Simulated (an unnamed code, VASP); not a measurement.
One calculation of PdSeS, two programs

```
Pd S Se
1.0
     3.59500    0.00000    0.00000
    -1.79750    3.11336    0.00000
     0.00000    0.00000   18.09659
Pd S Se
1 1 1
Direct
  0.00000 0.00000 0.29665
  0.33333 0.66667 0.36452
  0.66667 0.33333 0.22104
```

Alike in both runs: task single point; functional PBE; dispersion D3(BJ); k mesh 9 × 9 × 1; occupations gaussian, width 0.05 eV; no spin polarisation.

```csv
,VASP,unnamed code
version,VASP 6.6.1,unnamed code
potentials or method,"VASP PAW PBE potentials, release 64 (Pd, S, Se)","scalar-relativistic, plane waves, PAW"
plane-wave cutoff (eV),520,420
valence electrons in the cell,22,40
```

```csv
,VASP,unnamed code,unnamed code less VASP
gap on the k mesh at the Fermi level (eV),0.89,0.90,+0.009
least direct gap on the mesh (eV),1.21,1.22,+0.003
rms of the force components (eV/Å),0.012,0.001,-0.0114
```

Atom by atom the forces differ by 0.012 eV/Å (rms over components). The two sets of potentials don't hold the same shells in valence.

Run times:

|  | VASP | unnamed code |
| --- | --- | --- |
| wall time | not given | 4.3 s |
| run on | 1 core | 1 thread |
| processor | AMD EPYC 9R14 (Zen 4) | Intel Xeon Platinum 8488C (Sapphire Rapids) |
| launch command | `mpirun -np 1 vasp_std > vasp.out` | `dft run input.yaml --threads 1 --pin off --max-ram 3072MiB --backend cpu --events-out ev --progress --plain --runs-dir out` |

Each time is that of a single run on a host shared with other jobs, which can slow it. A time includes anything else that the run computed. The unnamed code was a development build. These times show the scale of the cost.
